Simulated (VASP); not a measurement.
The cell holds one Sr (fcc) (110) slab, with vacuum along c, ions free to move until forces fall under 0.03 eV/Å, no reconstruction beyond this cell, dipole correction on.

Data:

```yaml
crystal:
  lattice:
    - [4.25634, 0.00000, 0.00000]
    - [0.00000, 6.01938, 0.00000]
    - [0.00000, 0.00000, 31.87583]
  atoms:
    - { symbol: Sr, position: [0.00000, 0.00000, 0.26667] }
    - { symbol: Sr, position: [0.50000, 0.50000, 0.33324] }
    - { symbol: Sr, position: [0.00000, 0.00000, 0.39879] }
    - { symbol: Sr, position: [0.50000, 0.50000, 0.46673] }
    - { symbol: Sr, position: [0.00000, 0.00000, 0.53327] }
    - { symbol: Sr, position: [0.50000, 0.50000, 0.60121] }
    - { symbol: Sr, position: [0.00000, 0.00000, 0.66676] }
    - { symbol: Sr, position: [0.50000, 0.50000, 0.73333] }
```

Method: PBE GGA, VASP's PBE PAW potentials (set 64) (plane waves; VASP). Settings: 400 eV cut-off, 7×5×1 Γ-centred mesh, first-order Methfessel-Paxton smearing of 0.10 eV, potentials Sr_sv.

Slab and bulk use different k-meshes, so the surface energy is good to a few per cent at best.

### Question
Predict its surface energy, work function, band gap (on the k-mesh).

### Answer

```
Quantity                                                    Result
------------------------  ----------------------------------------
surface energy                                          0.40 J/m^2
work function                                              2.55 eV
band gap (on the k-mesh)  none (metal, semimetal or under 0.01 eV)
```

The cell is a thin slab with vacuum, built from Sr (fcc): (110) face.
